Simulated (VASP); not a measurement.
# ThS (R-3m) in VASP: relaxation of shape and atoms at fixed volume with PBEsol

Aim: the relaxation of shape and atoms at fixed volume of ThS with PBEsol.

All numbers are computed with VASP 6.6.1; they aren't measurements. Logs are shortened: lines on timing, memory, paths and dates and some standing lists are left out, and cuts for length are marked.

## Step 1: The cell of the first run

The typed cell holds 2 atoms: a = 3.942 Å, b = 3.942 Å, c = 3.942 Å, α = 60.04°, β = 60.04°, γ = 60.04°.

## Step 2: Relaxation of shape and atoms at fixed volume, PBEsol (21.67 Å³/atom)

The input, INCAR:

```
SYSTEM = ThS
ALGO = Normal ; EDIFF = 1E-7
EDIFFG = -0.01 ; ENCUT = 600
GGA = PS ; IBRION = 2
ISIF = 4 ; ISMEAR = 0
LASPH = .True. ; LCHARG = .False.
LREAL = .False. ; LWAVE = .False.
NELM = 100 ; NSW = 60
PREC = Accurate ; SIGMA = 0.05
```

The input, KPOINTS:

```
k-points
0
Gamma
  10 10 10
  0 0 0
```

The input, POSCAR:

```
ThS
1.0
    1.9720645376      1.1385719916      3.2173497854
   -1.9720645376      1.1385719916      3.2173497854
    0.0000000000     -2.2771439833      3.2173497854
Th S
1 1
Direct
    0.5000000000      0.5000000000      0.5000000000
    0.0000000000      0.0000000000      0.0000000000
```

Potentials or basis: VASP PAW PBE potentials, release 64 (Th, S).

On the command line:

```console
$ cat potpaw_PBE.64/Th/POTCAR potpaw_PBE.64/S/POTCAR > POTCAR
$ mpirun -np 1 vasp_std > vasp.out
```

OUTCAR:

```text
SYSTEM = ThS
   EDIFF = 1E-7
   EDIFFG = -0.01
   ENCUT = 600
   GGA = PS
   IBRION = 2
   ISIF = 4
   ISMEAR = 0
   LASPH = .True.
   LREAL = .False.
   NELM = 100
   NSW = 60
   PREC = Accurate

 ion  position               nearest neighbor table
   1  0.500  0.500  0.500-   2 2.79   2 2.79   2 2.79   2 2.79   2 2.79   2 2.79
   2  0.000  0.000  0.000-   1 2.79   1 2.79   1 2.79   1 2.79   1 2.79   1 2.79

  LATTYP: Found a trigonal (rhomboedric) cell.
 ALAT       =     3.9416651763
 COS(alpha) =     0.4993747138

  Lattice vectors:

 A1 = (   1.9720645376,   1.1385719916,   3.2173497854)
 A2 = (  -1.9720645376,   1.1385719916,   3.2173497854)
 A3 = (   0.0000000000,  -2.2771439833,   3.2173497854)

Analysis of symmetry for initial positions (statically):
=====================================================================
 Subroutine PRICEL returns:
 Original cell was already a primitive cell.

 Routine SETGRP: Setting up the symmetry group for a
 trigonal (rhombohedral) supercell.

 Subroutine GETGRP returns: Found 12 space group operations
 (whereof 12 operations were pure point group operations)
 out of a pool of 12 trial point group operations.

The static configuration has the point symmetry D_3d.

Analysis of symmetry for dynamics (positions and initial velocities):
=====================================================================
 Subroutine PRICEL returns:
 Original cell was already a primitive cell.

 Routine SETGRP: Setting up the symmetry group for a
 trigonal (rhombohedral) supercell.

 Subroutine GETGRP returns: Found 12 space group operations
 (whereof 12 operations were pure point group operations)
 out of a pool of 12 trial point group operations.

The dynamic configuration has the point symmetry D_3d.

 Subroutine INISYM returns: Found 12 space group operations
 (whereof 12 operations are pure point group operations),
 and found     1 'primitive' translations

----------------------------------------------------------------------------------------

                                     Primitive cell

  volume of cell :      43.3442

  direct lattice vectors                    reciprocal lattice vectors
     1.972064538  1.138571992  3.217349785     0.253541398  0.146382194  0.103604941
    -1.972064538  1.138571992  3.217349785    -0.253541398  0.146382194  0.103604941
     0.000000000 -2.277143983  3.217349785     0.000000000 -0.292764389  0.103604941

  length of vectors
     3.941665176  3.941665176  3.941665176     0.310555907  0.310555907  0.310555907

  position of ions in fractional coordinates (direct lattice)
     0.500000000  0.500000000  0.500000000
     0.000000000  0.000000000  0.000000000

  ion indices of the primitive-cell ions
   primitive index   ion index
                 1           1
                 2           2

----------------------------------------------------------------------------------------

 KPOINTS: k-points

Automatic generation of k-mesh.
 Grid dimensions read from file:
 generate k-points for:   10   10   10

 Generating k-lattice:

  Cartesian coordinates                     Fractional coordinates (reciprocal lattice)
     0.025354140  0.014638219  0.010360494     0.100000000  0.000000000  0.000000000
    -0.025354140  0.014638219  0.010360494     0.000000000  0.100000000  0.000000000
     0.000000000 -0.029276439  0.010360494     0.000000000  0.000000000  0.100000000

  Length of vectors
     0.031055591  0.031055591  0.031055591

  Shift w.r.t. Gamma in fractional coordinates (k-lattice)
     0.000000000  0.000000000  0.000000000

 Subroutine IBZKPT returns following result:
 ===========================================

 Found    116 irreducible k-points:

 Following reciprocal coordinates:
            Coordinates               Weight
  0.000000  0.000000  0.000000      1.000000
  0.100000  0.000000 -0.000000      6.000000
  0.200000  0.000000 -0.000000      6.000000
  0.300000  0.000000  0.000000      6.000000
  0.400000  0.000000 -0.000000      6.000000
  0.500000  0.000000 -0.000000      3.000000
[... 16 lines left out ...]
  0.300000  0.300000  0.000000      6.000000
  0.400000  0.300000  0.000000     12.000000
 [... further k-points ...]
   k-points           NKPTS =    116   k-points in BZ     NKDIM =    116   number of bands    NBANDS=     13
   number of dos      NEDOS =    301   number of ions     NIONS =      2
   total plane-waves  NPLWV =  32768
   dimension x,y,z NGX =    32 NGY =   32 NGZ =   32
   dimension x,y,z NGXF=    64 NGYF=   64 NGZF=   64
   ions per type =               1   1
   NGX,Y,Z   is equivalent  to a cutoff of  13.50, 13.50, 13.50 a.u.
   NGXF,Y,Z  is equivalent  to a cutoff of  26.99, 26.99, 26.99 a.u.
 SYSTEM =  ThS
   PREC   = accura    normal or accurate (medium, high low for compatibility)
   ISTART =      0    job   : 0-new  1-cont  2-samecut
   ICHARG =      2    charge: 1-file 2-atom 10-const
   ISPIN  =      1    spin polarized calculation?
   LNONCOLLINEAR =      F non collinear calculations
   LSORBIT =      F    spin-orbit coupling
   LASPH  =      T    aspherical Exc in radial PAW
   ENCUT  =  600.0 eV  44.10 Ry    6.64 a.u.   7.87  7.87  7.87*2*pi/ulx,y,z
   NELM   =    100;   NELMIN=  2; NELMDL= -5     # of ELM steps
   EDIFF  = 0.1E-06   stopping-criterion for ELM
   LREAL  =      F    real-space projection
   EDIFFG = -.1E-01   stopping-criterion for IOM
   NSW    =     60    number of steps for IOM
   IBRION =      2    ionic relax: 0-MD 1-quasi-New 2-CG
   NFREE  =      1    steps in history (QN), initial steepest desc. (CG)
   ISIF   =      4    stress and relaxation
   ISYM   =      2    0-nonsym 1-usesym 2-fastsym
   POTIM  = 0.5000    time-step for ionic-motion
   TEBEG  =    0.0;   TEEND  =   0.0 temperature during run
   PSTRESS=    0.0 pullay stress
   NELECT =      18.0000    total number of electrons
   NUPDOWN=      -1.0000    fix difference up-down
   EMIN   =  10.00;   EMAX   =-10.00  energy-range for DOS
   EFERMI =   0.00;   METHOD = LEGACY
   ISMEAR =     0;   SIGMA  =   0.05  broadening in eV -4-tet -1-fermi 0-gaus
   EFERMI_NEDOS =   21; number of points for ismear=-14 and -15
   IALGO  =     38    algorithm
   IMIX   =      4    mixing-type and parameters
     AMIX     =   0.40;   BMIX     =  1.00
     AMIX_MAG =   1.60;   BMIX_MAG =  1.00
  volume/ion in A,a.u.               =      21.67       146.25
  Fermi-wavevector in a.u.,A,eV,Ry     =   1.221393  2.308097 20.297169  1.491800
  Thomas-Fermi vector in A             =   2.356576
   LORBIT       =      0    0 simple, 1 ext, 2 COOP (PROOUT), +10 PAW based schemes
   GGA     = PS    functional components
   LHFCALC =     F    Hartree Fock is set to
   AEXX    =    0.0000 exact exchange contribution
   IVDW    =     0    specifies the selected vdW correction
   LEPSILON=     F    determine dielectric tensor
   LRPA    =     F    only Hartree local field effects (RPA)
 conjugate gradient relaxation of ions
 non-spin polarized calculation
 Gauss-broadening in eV      SIGMA  =   0.05
  energy-cutoff  :      600.00
  volume of cell :       43.34
 maximum number of plane-waves:      1460
   NGX = 15   NGY = 15   NGZ = 15

 number of electron      18.0000000 magnetization

 Free energy of the ion-electron system (eV)
  ---------------------------------------------------
  ext. energy  EPLUGINS =         0.00000000
  ---------------------------------------------------
  free energy    TOTEN  =       -16.35874226 eV

  energy without entropy =      -16.35730792  energy(sigma->0) =      -16.35802509

 E-fermi :   9.5400     XC(G=0): -11.4238

 val. band max:        9.4190540278   @ k =   0.2000   0.0000  -0.0000
 cond. band min:       9.5625904249   @ k =  -0.1000   0.1000   0.0000
 fundamental gap:      0.1435363972
 Fermi energy:         9.5400452665

 k-point     1 :       0.0000    0.0000    0.0000
  band No.  band energies     occupation
      1     -30.2389      2.00000
      2      -7.9353      2.00000
      3      -7.9353      2.00000
      4      -7.9323      2.00000
      5      -5.5395      2.00000
      6       5.2991      2.00000
      7       5.2991      2.00000
      8       5.3013      2.00000
      9       8.8206      2.00000
     10       8.8206      2.00000
     11       8.8328      2.00000
     12      10.1462      0.00000
     13      10.1462      0.00000

 k-point     2 :       0.1000    0.0000   -0.0000
  band No.  band energies     occupation
      1     -30.2308      2.00000
      2      -8.2759      2.00000
      3      -7.9452      2.00000
      4      -7.9427      2.00000
      5      -5.1546      2.00000
      6       4.8905      2.00000
      7       5.0577      2.00000
      8       5.0603      2.00000
      9       8.6714      2.00000
     10       8.9783      2.00000
     11       8.9890      2.00000
     12      10.4610      0.00000
     13      10.4615      0.00000

 k-point     3 :       0.2000    0.0000   -0.0000
  band No.  band energies     occupation
      1     -30.2094      2.00000
      2      -8.9139      2.00000
      3      -7.9708      2.00000
      4      -7.9687      2.00000
      5      -4.3946      2.00000
      6       4.0199      2.00000
      7       4.5413      2.00000
      8       4.5451      2.00000
      9       8.6311      2.00000
     10       9.4089      1.99979
     11       9.4191      1.99938
     12      11.0804      0.00000
     13      11.0819      0.00000
[... 305 lines left out ...]
 k-point    23 :       0.3000    0.3000    0.0000
  band No.  band energies     occupation
      1     -30.1649      2.00000
      2      -9.1373      2.00000
      3      -8.2786      2.00000
      4      -8.2761      2.00000
      5      -4.5197      2.00000
      6       3.7793      2.00000
      7       5.4041      2.00000
      8       5.4053      2.00000
      9       6.8473      2.00000
     10      10.7624      0.00000
     11      10.8594      0.00000
     12      11.0377      0.00000
     13      11.0412      0.00000

 k-point    24 :       0.4000    0.3000    0.0000
  band No.  band energies     occupation
      1     -30.1480      2.00000
      2      -9.2577      2.00000
      3      -8.3875      2.00000
      4      -8.3248      2.00000
      5      -4.6190      2.00000
      6       4.2891      2.00000
      7       5.1946      2.00000
      8       5.2768      2.00000
      9       6.9140      2.00000
     10      11.0398      0.00000
     11      11.0406      0.00000
     12      11.3140      0.00000
     13      11.3218      0.00000

 [... further k-points ...]

------------------------ aborting loop because EDIFF is reached ----------------------------------------

  FORCE on cell =-STRESS in cart. coord.  units (eV):
  Direction    XX          YY          ZZ          XY          YZ          ZX
  --------------------------------------------------------------------------------------
  -------------------------------------------------------------------------------------
  Total        1.6434141      1.6434141      1.6456764     -0.0000000     -0.0000000      0.0000000
  in kB       60.7472235     60.7472235     60.8308488     -0.0000000     -0.0000000      0.0000000
  external PRESSURE =      60.7750986 kB  Pullay stress =       0.0000000 kB

 VOLUME and BASIS-vectors are now :
 -----------------------------------------------------------------------------
  energy-cutoff  :      600.00
  volume of cell :       43.34
      direct lattice vectors                 reciprocal lattice vectors
     1.972064538  1.138571992  3.217349785     0.253541398  0.146382194  0.103604941
    -1.972064538  1.138571992  3.217349785    -0.253541398  0.146382194  0.103604941
     0.000000000 -2.277143983  3.217349785     0.000000000 -0.292764389  0.103604941

 POSITION                                       TOTAL-FORCE (eV/Angst)
 -----------------------------------------------------------------------------------
      0.00000     -0.00000      4.82602         0.000000     -0.000000      0.000000
      0.00000      0.00000      0.00000         0.000000      0.000000      0.000000
 -----------------------------------------------------------------------------------
    total drift:                               -0.000000      0.000000     -0.000000

  FREE ENERGIE OF THE ION-ELECTRON SYSTEM (eV)
  ---------------------------------------------------
  free  energy   TOTEN  =       -16.3587422572 eV

  energy  without entropy=      -16.3573079248  energy(sigma->0) =      -16.35802509

 reached required accuracy - stopping structural energy minimisation
```

It took 1.7 min on 1 thread of Intel Xeon Platinum 8259CL at 2.50GHz (Skylake/Cascade Lake), shared host; peak memory 0.26 GiB.

What came out:

- Free energy: -16.3587 eV
- Pressure after relaxing: 6.1 GPa
- Band gap on the k mesh: zero (bands 9 and 10 overlap by 1.22 eV)

Final structure:
```
Th S
1.0
     1.97206    1.13857    3.21735
    -1.97206    1.13857    3.21735
     0.00000   -2.27714    3.21735
Th S
1 1
Cartesian
  0.0000 0.0000 4.8260
  0.0000 0.0000 0.0000
```

Caveat: the PAW data sets were made with another functional, which shifts forces and pressure a little; spin-orbit coupling is left out, which moves the levels of the heavy elements.

The gap in the log of VASP goes by the Fermi energy; the results here count the filled bands.